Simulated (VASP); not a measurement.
Output of a VASP run:

### OUTCAR
```
 ion  position               nearest neighbor table
   1  0.000  0.000  0.000-   2 2.62   3 2.62   3 2.62   2 2.62   3 2.62   2 2.62
   2  0.333  0.667  0.203-   1 2.62   1 2.62   1 2.62
   3  0.667  0.333  0.797-   1 2.62   1 2.62   1 2.62
  LATTYP: Found a hexagonal cell.
 ALAT       =     3.7309196202
 C/A-ratio  =     1.9649020718
 Subroutine PRICEL returns:
 Original cell was already a primitive cell.
 Subroutine GETGRP returns: Found 12 space group operations
The static configuration has the point symmetry D_3d.
The dynamic configuration has the point symmetry D_3d.
 Subroutine INISYM returns: Found 12 space group operations
 Subroutine IBZKPT returns following result:
 Found     17 irreducible k-points:

 Following reciprocal coordinates:
            Coordinates               Weight
  0.000000  0.000000  0.000000      1.000000
  0.166667  0.000000  0.000000      6.000000
  0.333333  0.000000  0.000000      6.000000
  0.500000  0.000000  0.000000      3.000000
  0.166667  0.166667  0.000000      6.000000
  0.333333  0.166667  0.000000     12.000000
  0.333333  0.333333  0.000000      2.000000
  0.000000  0.000000  0.333333      2.000000
  0.166667  0.000000  0.333333      6.000000
  0.000000  0.166667  0.333333      6.000000
  0.333333  0.000000  0.333333      6.000000
  0.000000  0.333333  0.333333      6.000000
  0.500000  0.000000  0.333333      6.000000
  0.166667  0.166667  0.333333     12.000000
  0.333333  0.166667  0.333333     12.000000
 -0.166667  0.500000  0.333333     12.000000
  0.333333  0.333333  0.333333      4.000000
   k-points           NKPTS =     17   k-points in BZ     NKDIM =     17   number of bands    NBANDS=     17
   number of dos      NEDOS =    301   number of ions     NIONS =      3
   total plane-waves  NPLWV =  43904
   dimension x,y,z NGX =    28 NGY =   28 NGZ =   56
   dimension x,y,z NGXF=    56 NGYF=   56 NGZF=  112
   ions per type =               1   2
   PREC   = accura    normal or accurate (medium, high low for compatibility)
   ISTART =      0    job   : 0-new  1-cont  2-samecut
   ICHARG =      2    charge: 1-file 2-atom 10-const
   ISPIN  =      1    spin polarized calculation?
   LNONCOLLINEAR =      F non collinear calculations
   LSORBIT =      F    spin-orbit coupling
   INIWAV =      1    electr: 0-lowe 1-rand  2-diag
   ENCUT  =  520.0 eV  38.22 Ry    6.18 a.u.   6.94  6.94 13.63*2*pi/ulx,y,z
   NELM   =    100;   NELMIN=  2; NELMDL= -5     # of ELM steps
   EDIFF  = 0.1E-05   stopping-criterion for ELM
   LREAL  =      F    real-space projection
   NLSPLINE    = F    spline interpolate recip. space projectors
   LMAXMIX     =    4 max onsite mixed and CHGCAR
   VOSKOWN=      0    Vosko Wilk Nusair interpolation
   EDIFFG = -.2E-01   stopping-criterion for IOM
   NSW    =     60    number of steps for IOM
   NBLOCK =      1;   KBLOCK =     60    inner block; outer block
   IBRION =      2    ionic relax: 0-MD 1-quasi-New 2-CG
   NFREE  =      1    steps in history (QN), initial steepest desc. (CG)
   ISIF   =      3    stress and relaxation
   ISYM   =      2    0-nonsym 1-usesym 2-fastsym
   TEIN   =    0.0    initial temperature
   TEBEG  =    0.0;   TEEND  =   0.0 temperature during run
   SMASS  =  -3.00    Nose mass-parameter (am)
   PSTRESS=    0.0 pullay stress
   NELECT =      26.0000    total number of electrons
   EFERMI =   0.00;   METHOD = LEGACY
   ISMEAR =     0;   SIGMA  =   0.05  broadening in eV -4-tet -1-fermi 0-gaus
   IALGO  =     38    algorithm
   LDIAG  =      T    sub-space diagonalisation (order eigenvalues)
   IMIX   =      4    mixing-type and parameters
     AMIX     =   0.40;   BMIX     =  1.00
     AMIX_MAG =   1.60;   BMIX_MAG =  1.00
     AMIN     =   0.10
   GGA     = RP    functional components
   VOSKOWN =     0    Vosko Wilk Nusair interpolation
   LHFCALC =     F    Hartree Fock is set to
   LHFONE  =     F    Hartree Fock one center treatment
   AEXX    =    0.0000 exact exchange contribution
...
```

OSZICAR:
```
       N       E                     dE             d eps       ncg     rms          rms(c)
DAV:   1     0.207722340223E+03    0.20772E+03   -0.12461E+04   578   0.166E+03
DAV:   2     0.114647565272E+02   -0.19626E+03   -0.19317E+03   658   0.387E+02
DAV:   3    -0.120473529878E+02   -0.23512E+02   -0.23145E+02   721   0.129E+02
DAV:   4    -0.128324552934E+02   -0.78510E+00   -0.78399E+00   738   0.252E+01
DAV:   5    -0.128542293740E+02   -0.21774E-01   -0.21772E-01   881   0.422E+00    0.859E+00
DAV:   6    -0.123552546918E+02    0.49897E+00   -0.12643E+00   875   0.123E+01    0.639E+00
DAV:   7    -0.123441269529E+02    0.11128E-01   -0.32615E-01   762   0.402E+00    0.202E+00
DAV:   8    -0.123450497250E+02   -0.92277E-03   -0.34583E-02   806   0.197E+00    0.612E-01
DAV:   9    -0.123460122674E+02   -0.96254E-03   -0.34366E-03   721   0.490E-01    0.168E-01
DAV:  10    -0.123460360750E+02   -0.23808E-04   -0.39500E-04   866   0.174E-01    0.941E-02
DAV:  11    -0.123461713223E+02   -0.13525E-03   -0.24290E-04   682   0.104E-01    0.315E-02
DAV:  12    -0.123461697150E+02    0.16073E-05   -0.61999E-06   823   0.205E-02    0.252E-02
DAV:  13    -0.123461742581E+02   -0.45431E-05   -0.12025E-05   692   0.257E-02    0.631E-03
DAV:  14    -0.123461742261E+02    0.32044E-07   -0.31460E-07   503   0.422E-03
   1 F= -.12346174E+02 E0= -.12346174E+02  d E =-.123462E+02
       N       E                     dE             d eps       ncg     rms          rms(c)
DAV:   1    -0.123470669925E+02   -0.89273E-03   -0.25388E-02   707   0.177E+00    0.151E-01
DAV:   2    -0.123465913934E+02    0.47560E-03   -0.16745E-03   755   0.488E-01    0.768E-02
DAV:   3    -0.123464466841E+02    0.14471E-03   -0.41544E-04   769   0.278E-01    0.319E-02
DAV:   4    -0.123464355983E+02    0.11086E-04   -0.33519E-05   872   0.531E-02    0.199E-02
DAV:   5    -0.123464291526E+02    0.64457E-05   -0.71047E-06   749   0.383E-02    0.551E-03
DAV:   6    -0.123464289345E+02    0.21804E-06   -0.15056E-06   477   0.136E-02
   2 F= -.12346429E+02 E0= -.12346429E+02  d E =-.254708E-03
       N       E                     dE             d eps       ncg     rms          rms(c)
DAV:   1    -0.123467289634E+02   -0.29981E-03   -0.10002E-02   687   0.111E+00    0.957E-02
DAV:   2    -0.123465412188E+02    0.18774E-03   -0.67352E-04   751   0.309E-01    0.484E-02
DAV:   3    -0.123464841009E+02    0.57118E-04   -0.16308E-04   761   0.175E-01    0.201E-02
DAV:   4    -0.123464790399E+02    0.50611E-05   -0.13178E-05   848   0.336E-02    0.126E-02
DAV:   5    -0.123464758366E+02    0.32032E-05   -0.25241E-06   623   0.241E-02    0.307E-03
DAV:   6    -0.123464757053E+02    0.13132E-06   -0.76884E-07   304   0.100E-02
   3 F= -.12346476E+02 E0= -.12346476E+02  d E =-.301479E-03
```

OUTCAR:
```
------------------------ aborting loop because EDIFF is reached ----------------------------------------
  FORCE on cell =-STRESS in cart. coord.  units (eV):
  Direction    XX          YY          ZZ          XY          YZ          ZX
  --------------------------------------------------------------------------------------
  Total       -0.0083488     -0.0083488      0.0386786     -0.0000000      0.0000000     -0.0000000
  in kB       -0.1509988     -0.1509989      0.6995533     -0.0000000      0.0000000     -0.0000000
  external PRESSURE =       0.1325185 kB  Pullay stress =       0.0000000 kB
  volume of cell :       88.59
      direct lattice vectors                 reciprocal lattice vectors
     1.868869912 -3.236977933 -0.000000000     0.267541361 -0.154465063  0.000000000
     1.868869912  3.236977933  0.000000000     0.267541361  0.154465063 -0.000000000
     0.000000000  0.000000000  7.321703609     0.000000000 -0.000000000  0.136580235
  FREE ENERGIE OF THE ION-ELECTRON SYSTEM (eV)
  ---------------------------------------------------
  free  energy   TOTEN  =       -12.3464757053 eV

  energy  without entropy=      -12.3464757053  energy(sigma->0) =      -12.34647571

 reached required accuracy - stopping structural energy minimisation
```
(Selected blocks of OUTCAR.)

File POSCAR:
```
SnS2
1
    1.8654596841    -3.2310712433    -0.0000000000
    1.8654596841     3.2310712433     0.0000000000
   -0.0000000000     0.0000000000     7.3308916916
Sn S
1 2
Direct
  0.0000000000   0.0000000000   0.0000000000
  0.3333330000   0.6666670000   0.2025192180
  0.6666670000   0.3333330000   0.7974807820
```

### Question
Write an INCAR and KPOINTS that could have produced this output.

### Answer
This is not unique; one that fits is the input of the run itself, RPBE GGA, plane waves, VASP's PBE PAW potentials (set 64).

INCAR:
```
! general
SYSTEM =SnS2
PREC   =Accurate
ENCUT  =520
LREAL  =.FALSE.   ! projection in real space or not
LASPH  =.TRUE.   ! aspherical one-centre terms

! electronic loop
EDIFF  =1E-6   ! SCF stop (eV)
NELM   =100   ! most electronic steps
ALGO   =Normal   ! blocked Davidson
LMAXMIX=4   ! l cut-off of mixed one-centre charges

! smearing
ISMEAR =0   ! Gaussian
SIGMA  =0.05   ! width (eV)

! functional
GGA    =RP   ! RPBE

! ions
IBRION =2   ! conjugate gradients
NSW    =60   ! most ionic steps
ISIF   =3
EDIFFG =-0.02   ! ionic stop

! output
LWAVE  =.FALSE.
LCHARG =.FALSE.
```

### KPOINTS
```
Automatic mesh
0
Gamma
6 6 3
0 0 0
```

POTCAR, in this order: Sn_d S (PBE.64 set). Program: vasp_std.

Without a dispersion term in the relaxation, distances and binding between the weakly bound layers, chains or molecules are unreliable, and so is what depends on them.

The compound is SnS2 in the 1T layered structure. This run relaxes it. Symmetry was kept, so distortions that lower it aren't found. The start is the result of an earlier pass.
